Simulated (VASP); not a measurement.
# LiMgOF: band offset of MgO and LiF

LiMgOF, interface, 32 atoms in the cell. PBE, superlattice band alignment; PAW potentials F, Li_sv, Mg, O (PBE set).

Materials: MgO, LiF; Interface: (001); Units of each material: 4.

## Input

INCAR.step1:
```
PREC = Accurate
ENCUT = 630
EDIFF = 1E-7
ISMEAR = 0
SIGMA = 0.05
ALGO = Normal
LREAL = F
LASPH = T
NELM = 100
LWAVE = F
LCHARG = F
IBRION = 2
NSW = 30
ISIF = 3
EDIFFG = -0.005
KPAR = 4
```

INCAR.step2:
```
PREC = Accurate
ENCUT = 630
EDIFF = 1E-6
ISMEAR = 0
SIGMA = 0.05
ALGO = Normal
LREAL = F
LASPH = T
NELM = 100
LWAVE = F
LCHARG = F
LVHAR = T
KPAR = 4
```

INCAR.step3:
```
PREC = Accurate
ENCUT = 750
EDIFF = 1E-6
ISMEAR = 0
SIGMA = 0.05
ALGO = Normal
LREAL = F
LASPH = T
NELM = 100
LWAVE = F
LCHARG = F
IBRION = 2
NSW = 30
ISIF = 3
LATTICE_CONSTRAINTS = .FALSE. .FALSE. .TRUE.
EDIFFG = -0.01
KPAR = 4
```

INCAR.step5:
```
PREC = Accurate
ENCUT = 630
EDIFF = 1E-5
ISMEAR = 0
SIGMA = 0.05
ALGO = Normal
LREAL = F
LASPH = T
NELM = 100
LWAVE = F
LCHARG = F
LVHAR = T
LHFCALC = T
AEXX = 0.25
HFSCREEN = 0.2
GGA = PE
PRECFOCK = Fast
KPAR = 4
```

INCAR.step7:
```
PREC = Accurate
ENCUT = 630
EDIFF = 1E-6
ISMEAR = 0
SIGMA = 0.05
ALGO = Normal
LREAL = F
LASPH = T
NELM = 100
LWAVE = F
LCHARG = F
LVHAR = T
KPAR = 4
NCORE = 1
IBRION = 2
NSW = 25
ISIF = 2
EDIFFG = -0.03
```

KPOINTS.step1:
```
k-points
0
Gamma
  9 9 9
```

KPOINTS.step2:
```
k-points
0
Gamma
  7 7 5
```

KPOINTS.step5:
```
k-points
0
Gamma
  6 6 4
```

KPOINTS.step6:
```
k-points
0
Gamma
  6 6 5
```

KPOINTS.step7:
```
k-points
0
Gamma
  7 7 1
```

POSCAR.step1:
```
MgO
1.0
    0.0000000000      2.0970013900      2.0970013900
    2.0970013900      0.0000000000      2.0970013900
    2.0970013900      2.0970013900      0.0000000000
Mg O
1 1
Direct
    0.0000000000      0.0000000000      0.0000000000
    0.5000000000      0.5000000000      0.5000000000
```

POSCAR.step2:
```
MgO
1.0
    3.0011907923      0.0000000000      0.0000000000
    0.0000000000      3.0011907923      0.0000000000
    0.0000000000      0.0000000000      4.2443247218
Mg O
2 2
Direct
    0.0000000000      0.0000000000      0.0000000000
    0.5000000000      0.5000000000      0.5000000000
    0.5000000000      0.5000000000      0.0000000000
    0.0000000000      0.0000000000      0.5000000000
```

POSCAR.step3:
```
LiF
1.0
    3.0011907923      0.0000000000      0.0000000000
    0.0000000000      3.0011907923      0.0000000000
    0.0000000000      0.0000000000      3.6278655022
Li F
2 2
Direct
    0.0000000000      0.0000000000      0.0000000000
    0.5000000000      0.5000000000      0.5000000000
    0.5000000000      0.5000000000      0.0000000000
    0.0000000000      0.0000000000      0.5000000000
```

POSCAR.step4:
```
LiF
1.0
    3.0011907923      0.0000000000      0.0000000000
    0.0000000000      3.0011907923      0.0000000000
    0.0000000000      0.0000000000      3.9139797582
Li F
2 2
Direct
    0.0000000000      0.0000000000      0.0000000000
    0.5000000000      0.5000000000      0.5000000000
    0.5000000000      0.5000000000      0.0000000000
    0.0000000000      0.0000000000      0.5000000000
```

POSCAR.step7:
```
LiMgOF
1.0
    3.0011907923      0.0000000000      0.0000000000
    0.0000000000      3.0011907923      0.0000000000
    0.0000000000      0.0000000000     32.6332179200
Mg O Li F
8 8 8 8
Direct
    0.0000000000      0.0000000000      0.0000000000
    0.5000000000      0.5000000000      0.0650307420
    0.0000000000      0.0000000000      0.1300614830
    0.5000000000      0.5000000000      0.1950922250
    0.0000000000      0.0000000000      0.2601229660
    0.5000000000      0.5000000000      0.3251537080
    0.0000000000      0.0000000000      0.3901844490
    0.5000000000      0.5000000000      0.4552151910
    0.5000000000      0.5000000000      0.0000000000
    0.0000000000      0.0000000000      0.0650307420
    0.5000000000      0.5000000000      0.1300614830
    0.0000000000      0.0000000000      0.1950922250
    0.5000000000      0.5000000000      0.2601229660
    0.0000000000      0.0000000000      0.3251537080
    0.5000000000      0.5000000000      0.3901844490
    0.0000000000      0.0000000000      0.4552151910
    0.0000000000      0.0000000000      0.5202459320
    0.5000000000      0.5000000000      0.5802151910
    0.0000000000      0.0000000000      0.6401844490
    0.5000000000      0.5000000000      0.7001537080
    0.0000000000      0.0000000000      0.7601229660
    0.5000000000      0.5000000000      0.8200922250
    0.0000000000      0.0000000000      0.8800614830
    0.5000000000      0.5000000000      0.9400307420
    0.5000000000      0.5000000000      0.5202459320
    0.0000000000      0.0000000000      0.5802151910
    0.5000000000      0.5000000000      0.6401844490
    0.0000000000      0.0000000000      0.7001537080
    0.5000000000      0.5000000000      0.7601229660
    0.0000000000      0.0000000000      0.8200922250
    0.5000000000      0.5000000000      0.8800614830
    0.0000000000      0.0000000000      0.9400307420
```

Commands (each step's output is kept before the next begins):
```
cat potpaw_PBE.64/Mg/POTCAR potpaw_PBE.64/O/POTCAR > POTCAR
cp INCAR.step1 INCAR
cp KPOINTS.step1 KPOINTS
cp POSCAR.step1 POSCAR
mpirun -np 4 vasp_std > vasp.out
rm WAVECAR CHG
cp INCAR.step2 INCAR
cp KPOINTS.step2 KPOINTS
cp POSCAR.step2 POSCAR
mpirun -np 4 vasp_std > vasp.out
cat potpaw_PBE.64/Li_sv/POTCAR potpaw_PBE.64/F/POTCAR > POTCAR
rm WAVECAR CHG
cp INCAR.step3 INCAR
cp POSCAR.step3 POSCAR
mpirun -np 4 vasp_std > vasp.out
rm WAVECAR CHG
cp INCAR.step2 INCAR
cp POSCAR.step4 POSCAR
mpirun -np 4 vasp_std > vasp.out
cat potpaw_PBE.64/Mg/POTCAR potpaw_PBE.64/O/POTCAR > POTCAR
rm WAVECAR CHG
cp INCAR.step5 INCAR
cp KPOINTS.step5 KPOINTS
cp POSCAR.step2 POSCAR
mpirun -np 4 vasp_std > vasp.out
cat potpaw_PBE.64/Li_sv/POTCAR potpaw_PBE.64/F/POTCAR > POTCAR
rm WAVECAR CHG
cp KPOINTS.step6 KPOINTS
cp POSCAR.step4 POSCAR
mpirun -np 4 vasp_std > vasp.out
cat potpaw_PBE.64/Mg/POTCAR potpaw_PBE.64/O/POTCAR potpaw_PBE.64/Li_sv/POTCAR potpaw_PBE.64/F/POTCAR > POTCAR
rm WAVECAR CHG
cp INCAR.step7 INCAR
cp KPOINTS.step7 KPOINTS
cp POSCAR.step7 POSCAR
mpirun -np 4 vasp_std > vasp.out
```

## Result

- Valence offset, second less first (eV): -2.77
- Conduction offset, second less first (eV): 1.09
- Valence offset by core potentials (eV): -2.79
- Valence offset with HSE06 edges (eV): -3.22
- Conduction offset with HSE06 edges (eV): 1.18
- Type: I
- Second's layer height over the first's: 0.922

MgO and LiF:

| Quantity | MgO | LiF |
|---|---|---|
| Gap (eV) | 4.51 | 8.36 |
| Gap under HSE06 (eV) | 6.22 | 10.63 |

Limits: the second material is strained onto the first one's lattice, and spin-orbit coupling is left out.

VASP 6.6.1 took 4473 s on 4 cores (AMD EPYC 7R43 (Zen 3)), a shared host.
